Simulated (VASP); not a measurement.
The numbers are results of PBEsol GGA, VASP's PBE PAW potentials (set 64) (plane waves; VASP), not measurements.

Gaps are without spin-orbit coupling.

Question: Order these relaxed crystals by band gap, smallest first: TiO2, P4_2/mnm (136); ZrS2, P-3m1 (164); AgI, F-43m (216); MgTe, P6_3mc (186).

Answer: ZrS2, P-3m1 (164) (0.76 eV), AgI, F-43m (216) (1.20 eV), TiO2, P4_2/mnm (136) (1.83 eV), MgTe, P6_3mc (186) (2.36 eV)
